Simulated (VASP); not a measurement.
A snapshot from molecular dynamics of V, step 41; the first frame, the perfect lattice, has an electronic free energy F (no ionic kinetic energy) of -9.089 eV/atom. The Γ point alone samples so small a cell of a metal too crudely for energy differences between frames: displaced frames can even come out below the perfect lattice, which is an artefact of the mesh. The forces, too, are those of this mesh, not converged ones of bulk V.

Here is the system:

```xyz
27
Lattice="-4.5450 4.5450 4.5450 4.5450 -4.5450 4.5450 4.5450 4.5450 -4.5450" Properties=species:S:1:pos:R:3 pbc="T T T"
V      9.0223     0.0427     0.0152
V      1.5358     1.6024    -1.5311
V      2.9707     3.0105    -2.9648
V      1.4346     7.4913     1.5635
V     -1.4778     4.6238     4.4410
V     -0.0566     6.0332     3.0511
V      3.0478    -3.0458     3.1250
V      4.6323    -1.5318     1.5443
V      6.1393     0.0467     0.0137
V      7.5484     1.4922     1.4384
V      4.4849    -1.5429     4.5577
V      6.1374    -0.0027     2.9365
V      4.3685     4.4642    -1.4923
V      1.4843     1.5845     1.3880
V      3.0361     3.0065    -0.0438
V      6.0782     2.9305     0.0229
V      3.1757    -0.0853     3.0960
V      4.6588     1.4739     1.4340
V      6.0816     3.0028     2.9623
V     -1.4813     4.5313     1.5651
V     -0.0226     6.0424     0.1089
V      2.9668     6.0006     0.0019
V     -0.0322     3.0696     3.0062
V      1.5236     4.5842     1.5087
V     -0.0219     0.0520     6.0161
V      1.5240     1.5660     4.6666
V      3.0514     3.1870     3.0190
```

Level of theory: PBE GGA, VASP's PBE PAW potentials (set 64) (plane waves; VASP). Settings: PREC = Normal, LREAL = Auto, ISYM = 0, EDIFF = 1E-5, 300 eV cut-off, 1×1×1 Γ-centred mesh, Fermi-Dirac smearing of 0.026 eV, potentials V_sv.

Give F per atom of this frame and the forces (eV/Å).

-9.088 eV/atom.
| atom | Fx | Fy | Fz |
|---|---|---|---|
| V1 | 0.27 | -0.13 | -0.33 |
| V2 | -0.38 | -0.57 | 0.08 |
| V3 | 0.31 | 0.39 | -0.24 |
| V4 | 0.26 | 0.24 | 0.16 |
| V5 | -0.09 | -0.83 | 0.32 |
| V6 | 0.89 | 0.01 | -0.31 |
| V7 | -0.31 | 0.03 | -0.79 |
| V8 | -0.11 | 0.33 | 0.04 |
| V9 | -0.69 | -0.35 | -0.23 |
| V10 | -0.09 | 0.00 | 0.61 |
| V11 | 1.21 | 0.37 | -0.30 |
| V12 | -0.94 | -0.65 | 1.01 |
| V13 | 1.13 | 0.22 | -0.34 |
| V14 | -0.14 | -0.22 | 0.75 |
| V15 | -0.54 | 0.61 | -0.42 |
| V16 | -0.09 | 0.36 | -0.28 |
| V17 | -0.88 | 0.24 | -0.31 |
| V18 | -0.03 | 0.29 | 0.29 |
| V19 | -0.13 | 0.29 | 0.26 |
| V20 | -0.33 | 0.11 | -0.05 |
| V21 | 0.57 | -0.09 | -0.51 |
| V22 | 0.26 | 0.49 | -0.27 |
| V23 | 0.36 | 0.21 | 0.02 |
| V24 | -0.69 | -0.27 | 0.36 |
| V25 | 0.42 | -0.28 | 0.80 |
| V26 | -0.10 | -0.18 | -0.64 |
| V27 | -0.15 | -0.65 | 0.34 |

The cell is a supercell, built from V (bcc). Its lattice is the typed one, not relaxed at this level. The run is not spin-polarised, so no magnetic state was tried.
